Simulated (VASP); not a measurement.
All values below come from optB86b-vdW, VASP's PBE PAW potentials (set 64) (plane waves; VASP 6.6.1).

VASP input:

INCAR:
```
SYSTEM=MgF2
PREC=Accurate; ENCUT=520; LREAL=F
LASPH=T
EDIFF=1E-6; NELM=100; ALGO=Normal
ISMEAR=0; SIGMA=0.05
GGA=MK; LUSE_VDW=T; AGGAC=0.0
PARAM1=0.1234; PARAM2=1.0
IBRION=2; NSW=60; ISIF=3
EDIFFG=-0.02
LWAVE=F; LCHARG=F
```

### POSCAR
```
MgF2
1.0
  4.6200000000   0.0000000000   0.0000000000
  0.0000000000   4.6200000000   0.0000000000
  0.0000000000   0.0000000000   3.0500000000
Mg F
2 4
Cartesian
  0.0000000000   0.0000000000   0.0000000000
  2.3100000000   2.3100000000   1.5250000000
  1.3998600000   1.3998600000   0.0000000000
  3.7098600000   0.9101400000   1.5250000000
  0.9101400000   3.7098600000   1.5250000000
  3.2201400000   3.2201400000   0.0000000000
```

### KPOINTS
```
Automatic mesh
0
Gamma
5 5 7
0 0 0
```

POTCAR, in this order: Mg F (PBE.64 set). Program: vasp_std.

**Question.** Estimate the energy per atom (σ→0), volume per atom, band gap (on the k-mesh).

**Answer.** 
* **energy per atom (σ→0)**: -3.601 eV/atom
* **band gap (on the k-mesh)**: 7.08 eV
* **volume per atom**: 11.01 Å³/atom

OSZICAR:
```
...
       N       E                     dE             d eps       ncg     rms          rms(c)
DAV:   1    -0.216793729105E+02   -0.76758E-01   -0.13779E+00  1036   0.111E+01    0.217E+00
DAV:   2    -0.216082361078E+02    0.71137E-01   -0.31593E-01  1080   0.454E+00    0.267E-01
DAV:   3    -0.216073626260E+02    0.87348E-03   -0.23886E-03   996   0.430E-01    0.132E-01
DAV:   4    -0.216069529848E+02    0.40964E-03   -0.37315E-04  1120   0.205E-01    0.161E-02
DAV:   5    -0.216069527759E+02    0.20894E-06   -0.18293E-05  1056   0.353E-02    0.542E-03
DAV:   6    -0.216069518893E+02    0.88653E-06   -0.41316E-07   656   0.725E-03
   2 F= -.21606952E+02 E0= -.21606952E+02  d E =-.433658E-02
```

The compound is MgF2 in the rutile structure. This run relaxes it. Symmetry was kept, so distortions that lower it aren't found.
